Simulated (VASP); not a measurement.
Calculation: PBE GGA, VASP's PBE PAW potentials (set 64) (plane waves; VASP 6.6.1).

Input for VASP

**INCAR**
```
! general
SYSTEM  = CoGa(110) slab
PREC    = Normal
ENCUT   = 400
LREAL   = .FALSE.
LASPH   = .TRUE.

! electronic loop
EDIFF   = 1E-5
NELM    = 100
NELMIN  = 4
ALGO    = Normal
LMAXMIX = 4

! smearing
ISMEAR  = 1
SIGMA   = 0.1

! functional
GGA     = PE

! ions
IBRION  = 2
NSW     = 50
ISIF    = 2
EDIFFG  = -0.03

! output
LWAVE   = .TRUE.
LCHARG  = .FALSE.

! other
LDIPOL  = .TRUE.
IDIPOL  = 3
DIPOL   = 0.5 0.5 0.5
```

POSCAR:
```
CoGa(110) slab
1
    2.8821118461     0.0000000000     0.0000000000
    0.0000000000     4.0759216014     0.0000000000
    0.0000000000     0.0000000000    25.2008037026
Ga Co
5 5
Direct
  0.5000000000   0.0000000000   0.3382620000
  0.5000000000   0.5000000000   0.4191310000
  0.5000000000   0.0000000000   0.5000000000
  0.5000000000   0.5000000000   0.5808690000
  0.5000000000   0.0000000000   0.6617380000
  0.0000000000   0.5000000000   0.3382620000
  0.0000000000   0.0000000000   0.4191310000
  0.0000000000   0.5000000000   0.5000000000
  0.0000000000   0.0000000000   0.5808690000
  0.0000000000   0.5000000000   0.6617380000
```

**KPOINTS**
```
Automatic mesh
0
G
  10 7 1
```

POTCAR, in this order: Ga_d Co (PBE.64 set). Program: vasp_std.

What VASP printed:

**OSZICAR**
```
...
DAV:   4    -0.502988911222E+02    0.18516E-01   -0.90870E-02  3858   0.364E+00    0.616E-01
DAV:   5    -0.502971686346E+02    0.17225E-02   -0.18143E-02  4132   0.128E+00    0.530E-01
DAV:   6    -0.503002004068E+02   -0.30318E-02   -0.24734E-02  4096   0.172E+00    0.905E-01
DAV:   7    -0.502947557974E+02    0.54446E-02   -0.15438E-02  4430   0.152E+00    0.134E-01
DAV:   8    -0.502947733331E+02   -0.17536E-04   -0.27402E-03  3874   0.382E-01    0.508E-02
DAV:   9    -0.502947683702E+02    0.49629E-05   -0.20263E-04  3646   0.119E-01    0.391E-02
DAV:  10    -0.502947591235E+02    0.92467E-05   -0.66667E-05  3568   0.115E-01
   3 F= -.50294759E+02 E0= -.50294025E+02  d E =-.255383E+00
       N       E                     dE             d eps       ncg     rms          rms(c)
DAV:   1    -0.502833007492E+02    0.11468E-01   -0.13049E+01  3930   0.138E+01    0.572E-01
DAV:   2    -0.504452319860E+02   -0.16193E+00   -0.85287E-01  4782   0.969E+00    0.419E+00
DAV:   3    -0.503263339309E+02    0.11890E+00   -0.26121E-01  4004   0.667E+00    0.343E-01
DAV:   4    -0.503281342447E+02   -0.18003E-02   -0.25860E-02  3914   0.110E+00    0.206E-01
DAV:   5    -0.503281582415E+02   -0.23997E-04   -0.28646E-03  4304   0.533E-01    0.206E-01
DAV:   6    -0.503281013279E+02    0.56914E-04   -0.15886E-03  4016   0.439E-01    0.165E-01
DAV:   7    -0.503279338112E+02    0.16752E-03   -0.59248E-04  4750   0.359E-01    0.670E-02
DAV:   8    -0.503279138787E+02    0.19933E-04   -0.20228E-04  3998   0.181E-01    0.254E-02
DAV:   9    -0.503279129638E+02    0.91489E-06   -0.47039E-05  2842   0.695E-02
   4 F= -.50327913E+02 E0= -.50327497E+02  d E =-.331538E-01
       N       E                     dE             d eps       ncg     rms          rms(c)
DAV:   1    -0.502958519812E+02    0.32062E-01   -0.12079E+01  3898   0.132E+01    0.580E-01
DAV:   2    -0.504603363143E+02   -0.16448E+00   -0.83722E-01  4774   0.963E+00    0.428E+00
DAV:   3    -0.503348087239E+02    0.12553E+00   -0.26405E-01  4026   0.675E+00    0.344E-01
DAV:   4    -0.503368235731E+02   -0.20148E-02   -0.26301E-02  3926   0.106E+00    0.205E-01
DAV:   5    -0.503369202931E+02   -0.96720E-04   -0.29606E-03  4318   0.555E-01    0.231E-01
DAV:   6    -0.503367498370E+02    0.17046E-03   -0.15371E-03  4046   0.432E-01    0.140E-01
DAV:   7    -0.503366452897E+02    0.10455E-03   -0.46626E-04  4662   0.292E-01    0.771E-02
DAV:   8    -0.503366161989E+02    0.29091E-04   -0.20270E-04  4048   0.184E-01    0.208E-02
DAV:   9    -0.503366162363E+02   -0.37402E-07   -0.37347E-05  2612   0.559E-02
   5 F= -.50336616E+02 E0= -.50336340E+02  d E =-.418571E-01
       N       E                     dE             d eps       ncg     rms          rms(c)
DAV:   1    -0.503364231724E+02    0.19303E-03   -0.12421E-01  3874   0.132E+00    0.547E-02
DAV:   2    -0.503379339787E+02   -0.15108E-02   -0.71491E-03  4772   0.916E-01    0.434E-01
DAV:   3    -0.503367135931E+02    0.12204E-02   -0.29174E-03  4000   0.665E-01    0.353E-02
DAV:   4    -0.503367452160E+02   -0.31623E-04   -0.22420E-04  4236   0.105E-01    0.333E-02
DAV:   5    -0.503367441533E+02    0.10627E-05   -0.42229E-05  2388   0.729E-02
   6 F= -.50336744E+02 E0= -.50336461E+02  d E =-.419850E-01
       N       E                     dE             d eps       ncg     rms          rms(c)
DAV:   1    -0.503358546715E+02    0.89054E-03   -0.23929E+00  3202   0.562E+00    0.168E-01
DAV:   2    -0.503460325125E+02   -0.10178E-01   -0.74253E-02  5254   0.253E+00    0.863E-01
DAV:   3    -0.503415414358E+02    0.44911E-02   -0.16263E-02  3784   0.153E+00    0.126E-01
DAV:   4    -0.503416552060E+02   -0.11377E-03   -0.20151E-03  4344   0.329E-01    0.126E-01
DAV:   5    -0.503417632373E+02   -0.10803E-03   -0.12010E-03  3592   0.380E-01    0.186E-01
DAV:   6    -0.503416245327E+02    0.13870E-03   -0.10327E-03  3206   0.355E-01    0.902E-02
DAV:   7    -0.503415975999E+02    0.26933E-04   -0.26857E-04  4434   0.188E-01    0.169E-02
DAV:   8    -0.503415948889E+02    0.27110E-05   -0.34480E-05  2828   0.836E-02
   7 F= -.50341595E+02 E0= -.50341373E+02  d E =-.485074E-02
       N       E                     dE             d eps       ncg     rms          rms(c)
DAV:   1    -0.503403052180E+02    0.12924E-02   -0.93623E-01  3194   0.350E+00    0.109E-01
DAV:   2    -0.503446717640E+02   -0.43665E-02   -0.29783E-02  5182   0.164E+00    0.601E-01
DAV:   3    -0.503424447428E+02    0.22270E-02   -0.74543E-03  3770   0.104E+00    0.741E-02
DAV:   4    -0.503425267101E+02   -0.81967E-04   -0.88264E-04  4504   0.211E-01    0.857E-02
DAV:   5    -0.503425565493E+02   -0.29839E-04   -0.50004E-04  3272   0.246E-01    0.109E-01
DAV:   6    -0.503425198493E+02    0.36700E-04   -0.36870E-04  3236   0.210E-01    0.533E-02
DAV:   7    -0.503425113972E+02    0.84521E-05   -0.10034E-04  3590   0.118E-01    0.112E-02
DAV:   8    -0.503425107127E+02    0.68452E-06   -0.14525E-05  2000   0.577E-02
   8 F= -.50342511E+02 E0= -.50342317E+02  d E =-.576656E-02
       N       E                     dE             d eps       ncg     rms          rms(c)
DAV:   1    -0.503425063497E+02    0.50475E-05   -0.33956E-03  3212   0.211E-01    0.970E-03
DAV:   2    -0.503425378610E+02   -0.31511E-04   -0.15661E-04  4304   0.137E-01    0.622E-02
DAV:   3    -0.503425129371E+02    0.24924E-04   -0.77055E-05  2838   0.107E-01    0.387E-03
DAV:   4    -0.503425148061E+02   -0.18690E-05   -0.69578E-06  1842   0.191E-02
   9 F= -.50342515E+02 E0= -.50342328E+02  d E =-.577065E-02
       N       E                     dE             d eps       ncg     rms          rms(c)
DAV:   1    -0.503425938283E+02   -0.80891E-04   -0.26862E-01  3182   0.168E+00    0.642E-02
DAV:   2    -0.503441217477E+02   -0.15279E-02   -0.83600E-03  5024   0.914E-01    0.420E-01
DAV:   3    -0.503430436484E+02    0.10781E-02   -0.34889E-03  3900   0.689E-01    0.404E-02
DAV:   4    -0.503430740749E+02   -0.30427E-04   -0.36877E-04  4178   0.102E-01    0.355E-02
DAV:   5    -0.503430955663E+02   -0.21491E-04   -0.14853E-04  3284   0.133E-01    0.713E-02
DAV:   6    -0.503430778731E+02    0.17693E-04   -0.15165E-04  3174   0.132E-01    0.368E-02
DAV:   7    -0.503430689257E+02    0.89474E-05   -0.43086E-05  2836   0.737E-02
  10 F= -.50343069E+02 E0= -.50342805E+02  d E =-.554120E-03
       N       E                     dE             d eps       ncg     rms          rms(c)
DAV:   1    -0.503426233796E+02    0.45449E-03   -0.35030E-01  3182   0.192E+00    0.680E-02
DAV:   2    -0.503443464060E+02   -0.17230E-02   -0.10100E-02  5216   0.961E-01    0.424E-01
DAV:   3    -0.503432361590E+02    0.11102E-02   -0.36128E-03  3900   0.706E-01    0.437E-02
DAV:   4    -0.503432616045E+02   -0.25446E-04   -0.34665E-04  4070   0.996E-02    0.338E-02
DAV:   5    -0.503432774926E+02   -0.15888E-04   -0.12715E-04  3278   0.113E-01    0.607E-02
DAV:   6    -0.503432929001E+02   -0.15407E-04   -0.24871E-04  3154   0.169E-01    0.745E-02
DAV:   7    -0.503432566252E+02    0.36275E-04   -0.10885E-04  3132   0.121E-01    0.160E-02
DAV:   8    -0.503432557690E+02    0.85617E-06   -0.15965E-05  2144   0.492E-02
  11 F= -.50343256E+02 E0= -.50342915E+02  d E =-.740963E-03
       N       E                     dE             d eps       ncg     rms          rms(c)
DAV:   1    -0.503426121347E+02    0.64449E-03   -0.38149E-01  3328   0.250E+00    0.116E-01
DAV:   2    -0.503494025679E+02   -0.67904E-02   -0.28860E-02  4822   0.195E+00    0.958E-01
DAV:   3    -0.503435010079E+02    0.59016E-02   -0.14785E-02  3898   0.149E+00    0.612E-02
DAV:   4    -0.503436669538E+02   -0.16595E-03   -0.12445E-03  4462   0.211E-01    0.767E-02
DAV:   5    -0.503436442855E+02    0.22668E-04   -0.17165E-04  3282   0.144E-01    0.310E-02
DAV:   6    -0.503436432048E+02    0.10807E-05   -0.38811E-05  2710   0.761E-02
  12 F= -.50343643E+02 E0= -.50343332E+02  d E =-.387436E-03
```

### OUTCAR
```
------------------------ aborting loop because EDIFF is reached ----------------------------------------
  FORCE on cell =-STRESS in cart. coord.  units (eV):
  Direction    XX          YY          ZZ          XY          YZ          ZX
  --------------------------------------------------------------------------------------
  Total       -6.6704231     -5.9772452     -0.1434737     -0.0000000      0.0000000      0.0000000
  in kB      -36.1004751    -32.3489814     -0.7764827     -0.0000000      0.0000000      0.0000000
  external PRESSURE =     -23.0753131 kB  Pullay stress =       0.0000000 kB
  volume of cell :      296.04
      direct lattice vectors                 reciprocal lattice vectors
     2.882111846  0.000000000  0.000000000     0.346967798  0.000000000  0.000000000
     0.000000000  4.075921601  0.000000000     0.000000000  0.245343286  0.000000000
     0.000000000  0.000000000 25.200803703     0.000000000  0.000000000  0.039681274
 POSITION                                       TOTAL-FORCE (eV/Angst)
 -----------------------------------------------------------------------------------
      1.44106      0.00000      8.32717        -0.000000     -0.000000     -0.015742
      1.44106      2.03796     10.56191        -0.000000      0.000000     -0.008057
      1.44106      0.00000     12.60040        -0.000000     -0.000000     -0.000000
      1.44106      2.03796     14.63889        -0.000000      0.000000      0.008057
      1.44106      4.07592     16.87363        -0.000000      0.000000      0.015742
      2.88211      2.03796      8.63705        -0.000000     -0.000000     -0.007185
      0.00000      0.00000     10.59020         0.000000     -0.000000      0.018544
      0.00000      2.03796     12.60040        -0.000000     -0.000000     -0.000000
      0.00000      0.00000     14.61060        -0.000000     -0.000000     -0.018544
      0.00000      2.03796     16.56375         0.000000     -0.000000      0.007185
 -----------------------------------------------------------------------------------
    total drift:                                0.000000      0.000000      0.000000
  FREE ENERGIE OF THE ION-ELECTRON SYSTEM (eV)
  ---------------------------------------------------
  free  energy   TOTEN  =       -50.3436432048 eV

  energy  without entropy=      -50.3427110647  energy(sigma->0) =      -50.34333249

 reached required accuracy - stopping structural energy minimisation
```
(Selected blocks of OUTCAR.)

### CONTCAR
```
CoGa(110) slab
   1.00000000000000
     2.8821118460999999    0.0000000000000000    0.0000000000000000
     0.0000000000000000    4.0759216014000001    0.0000000000000000
     0.0000000000000000    0.0000000000000000   25.2008037025999982
  Ga              Co
     5     5
Direct
     0.5000000000000000    0.0000000000000000    0.3304328618532276
     0.5000000000000000    0.5000000000000000    0.4191100741316738
     0.5000000000000000    0.0000000000000000    0.5000000000000000
     0.5000000000000000    0.5000000000000000    0.5808899258683261
     0.5000000000000000    1.0000000000000000    0.6695671381467725
     1.0000000000000000    0.5000000000000000    0.3427292103178354
     0.0000000000000000    0.0000000000000000    0.4202327479191760
     0.0000000000000000    0.5000000000000000    0.5000000000000000
     0.0000000000000000    0.0000000000000000    0.5797672520808242
     0.0000000000000000    0.5000000000000000    0.6572707896821648
```

The cell is a thin slab with vacuum, built from CoGa (CsCl type): (110) face. The run is not spin-polarised, so no magnetic state was tried.
